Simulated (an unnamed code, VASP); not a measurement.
## Two plane-wave programs on Al3Cl

The input INCAR:

```
SYSTEM = Al3Cl
ALGO = Normal
EDIFF = 1E-6
EDIFFG = -0.04
ENCUT = 600
GGA = PE
IBRION = 2
ISIF = 3
ISMEAR = 0
LASPH = .TRUE.
LCHARG = .FALSE.
LREAL = .FALSE.
LWAVE = .FALSE.
NELM = 60
NSW = 90
PREC = Accurate
SIGMA = 0.1
```

File KPOINTS:

```
k-points
0
G
  4 4 4
  0 0 0
```

POSCAR

```
Al3Cl
1.0
    4.9491280400      0.0000000000      0.0000000000
    0.0000000000      4.9491280400      0.0000000000
    0.0000000000      0.0000000000      4.0246758500
Al Cl
3 1
Direct
    0.0000000000      0.0000000000      0.0000000000
    0.5000000000      0.0000000000      0.5000000000
    0.0000000000      0.5000000000      0.5000000000
    0.5000000000      0.5000000000      0.0000000000
```

Input for the unnamed code:

```yaml
crystal:
  lattice:
    - [4.94912804, 0.0, 0.0]
    - [0.0, 4.94912804, 0.0]
    - [0.0, 0.0, 4.02467585]
  atoms:
    - { symbol: Al, position: [0.0, 0.0, 0.0] }
    - { symbol: Al, position: [0.5, 0.0, 0.5] }
    - { symbol: Al, position: [0.0, 0.5, 0.5] }
    - { symbol: Cl, position: [0.5, 0.5, 0.0] }
basis:
  ecutwfc: 420
kpoints:
  mp_grid: { grid: [4, 4, 4] }
hamiltonian:
  xc: pbe
scf:
  occupations: { method: gaussian, width: 0.1 }
  lower_state_search: "off"
output:
  forces: true
  stress: true
  eigenvalues: true
relax:
  adjacent_minimum: "off"
  f_tol: 0.04
  max_steps: 70
  cell: { stress_tol: 0.4 }
```

Change from the starting cell: species swapped into the TmMg3 type (P4/mmm, No. 123).

Alike in both runs: task relaxation of cell and atoms; functional PBE; k mesh 4 × 4 × 4; occupations gaussian, width 0.1 eV; no spin polarisation.

|  | VASP | unnamed code |
| --- | --- | --- |
| version | VASP 6.6.1 | unnamed code |
| potentials or method | VASP PAW PBE potentials, release 64 (Al, Cl) | scalar-relativistic, plane waves, PAW |
| plane-wave cutoff (eV) | 600 | 420 |
| valence electrons in the cell | 16 | 16 |

|  | VASP | unnamed code | unnamed code less VASP |
| --- | --- | --- | --- |
| gap on the k mesh at the Fermi level, each at its own relaxed structure (eV) | none | none | - |
| relaxed volume (Å³/atom) | 18.97 | 19.06 | +0.092 |
| relaxed cell length with the largest relative difference (Å) | 5.153 | 5.167 | +0.0137 |
| energy change over the relaxation (meV/atom) | -303 | -302 | +0.7 |

A gap of «none» marks a metal or a gap that the smearing closes.

Caveats: the k mesh is coarse (spacing up to 0.39 Å⁻¹), so the values aren't converged; the volume moved by over 15 % (VASP).

Run times:

|  | unnamed code | VASP |
| --- | --- | --- |
| wall time | 15 s | not given |
| run on | 1 thread | 1 core |
| processor | Arm Neoverse V2 | AMD EPYC 9R45 (Zen 5) |
| launch command | `dft run input.yaml --threads 1 --pin off --max-ram 2560MiB --backend cpu --events-out ev --progress --plain --runs-dir out` | `mpirun -np 1 vasp_std > vasp.out` |

Each run was timed once on a host shared with other jobs, which can slow it. The unnamed code's time covers its whole relaxation, of 11 steps. The unnamed code was a development build.
